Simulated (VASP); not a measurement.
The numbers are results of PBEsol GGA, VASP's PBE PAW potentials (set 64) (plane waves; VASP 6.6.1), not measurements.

VASP ran on this input.

**INCAR**
```
SYSTEM  =  Pb
PREC  =  Accurate; ENCUT  =  500; LREAL  =  .FALSE.
LASPH  =  .TRUE.
EDIFF  =  1E-6; NELM  =  100; ALGO  =  Normal
LMAXMIX  =  4
ISMEAR  =  1; SIGMA  =  0.1
GGA  =  PS
IBRION  =  2; NSW  =  40; ISIF  =  3
EDIFFG  =  -0.02; PSTRESS  =  450
LWAVE  =  .FALSE.; LCHARG  =  .FALSE.
```

KPOINTS:
```
Automatic mesh
0
Gamma
14 14 14
0 0 0
```

File POSCAR:
```
Pb
1
    0.0000000000     2.1759352630     2.1759352630
    2.1759352630     0.0000000000     2.1759352630
    2.1759352630     2.1759352630     0.0000000000
Pb
1
Direct
  0.0000000000   0.0000000000   0.0000000000
```

POTCAR, in this order: Pb_d (PBE.64 set). Program: vasp_std.

Output

File OUTCAR:
```
 ion  position               nearest neighbor table
   1  0.000  0.000  0.000-
  LATTYP: Found a face centered cubic cell.
 ALAT       =     4.3518705260
 Subroutine PRICEL returns:
 Original cell was already a primitive cell.
 Subroutine GETGRP returns: Found 48 space group operations
The static configuration has the point symmetry O_h .
The dynamic configuration has the point symmetry O_h .
 Subroutine INISYM returns: Found 48 space group operations
 Subroutine IBZKPT returns following result:
 Found    104 irreducible k-points:

 Following reciprocal coordinates:
            Coordinates               Weight
  0.000000  0.000000  0.000000      1.000000
  0.071429  0.000000  0.000000      8.000000
  0.142857  0.000000  0.000000      8.000000
  0.214286  0.000000  0.000000      8.000000
  0.285714  0.000000  0.000000      8.000000
  0.357143  0.000000  0.000000      8.000000
  0.428571  0.000000  0.000000      8.000000
  0.500000  0.000000  0.000000      4.000000
  0.071429  0.071429  0.000000      6.000000
  0.142857  0.071429  0.000000     24.000000
  0.214286  0.071429  0.000000     24.000000
  0.285714  0.071429  0.000000     24.000000
  0.357143  0.071429  0.000000     24.000000
  0.428571  0.071429  0.000000     24.000000
  0.500000  0.071429  0.000000     24.000000
 -0.428571  0.071429  0.000000     24.000000
 -0.357143  0.071429  0.000000     24.000000
 -0.285714  0.071429  0.000000     24.000000
 -0.214286  0.071429  0.000000     24.000000
 -0.142857  0.071429  0.000000     24.000000
 -0.071429  0.071429  0.000000     12.000000
  0.142857  0.142857  0.000000      6.000000
  0.214286  0.142857  0.000000     24.000000
  0.285714  0.142857  0.000000     24.000000
  0.357143  0.142857  0.000000     24.000000
...
```

**OSZICAR**
```
       N       E                     dE             d eps       ncg     rms          rms(c)
DAV:   1     0.101358051930E+03    0.10136E+03   -0.74131E+03  2328   0.164E+03
DAV:   2     0.685825425157E+00   -0.10067E+03   -0.98259E+02  2324   0.339E+02
DAV:   3    -0.305453809967E+01   -0.37404E+01   -0.36910E+01  2728   0.774E+01
DAV:   4    -0.312916763515E+01   -0.74630E-01   -0.74568E-01  2719   0.107E+01
DAV:   5    -0.313200667837E+01   -0.28390E-02   -0.28389E-02  2918   0.199E+00    0.124E+00
DAV:   6    -0.309473151484E+01    0.37275E-01   -0.35275E-02  2769   0.454E+00    0.590E-01
DAV:   7    -0.308130387121E+01    0.13428E-01   -0.16821E-02  3469   0.285E+00    0.106E-01
DAV:   8    -0.308021751086E+01    0.10864E-02   -0.72178E-04  2956   0.578E-01    0.847E-03
DAV:   9    -0.308021218954E+01    0.53213E-05   -0.14498E-05  3020   0.810E-02    0.579E-03
DAV:  10    -0.308021057251E+01    0.16170E-05   -0.44457E-07  1569   0.120E-02    0.285E-04
DAV:  11    -0.308021060521E+01   -0.32701E-07   -0.13384E-07  1396   0.740E-03
   1 F= 0.27070073E+01 E0= 0.27071183E+01  d E =0.270701E+01
```

### OUTCAR
```
------------------------ aborting loop because EDIFF is reached ----------------------------------------
  FORCE on cell =-STRESS in cart. coord.  units (eV):
  Direction    XX          YY          ZZ          XY          YZ          ZX
  --------------------------------------------------------------------------------------
  Total        5.7879606      5.7879606      5.7879606     -0.0000000     -0.0000000     -0.0000000
  in kB      450.0577486    450.0577486    450.0577486     -0.0000000     -0.0000000     -0.0000000
  external PRESSURE =       0.0577486 kB  Pullay stress =     450.0000000 kB
  volume of cell :       20.60
      direct lattice vectors                 reciprocal lattice vectors
     0.000000000  2.175935263  2.175935263    -0.229786248  0.229786248  0.229786248
     2.175935263  0.000000000  2.175935263     0.229786248 -0.229786248  0.229786248
     2.175935263  2.175935263  0.000000000     0.229786248  0.229786248 -0.229786248
 POSITION                                       TOTAL-FORCE (eV/Angst)
 -----------------------------------------------------------------------------------
      0.00000      0.00000      0.00000         0.000000      0.000000      0.000000
 -----------------------------------------------------------------------------------
    total drift:                               -0.000000     -0.000000      0.000000
  FREE ENERGIE OF THE ION-ELECTRON SYSTEM (eV)
  ---------------------------------------------------
  free  energy   TOTEN  =        -3.0802106052 eV

  energy  without entropy=       -3.0798776441  energy(sigma->0) =       -3.08009962
  enthalpy is  TOTEN    =         2.7070073409 eV   P V=        5.7872179461

 reached required accuracy - stopping structural energy minimisation
```
(Selected blocks of OUTCAR.)

The compound is Pb in the fcc structure. It was relaxed first under an external pressure of 45 GPa.
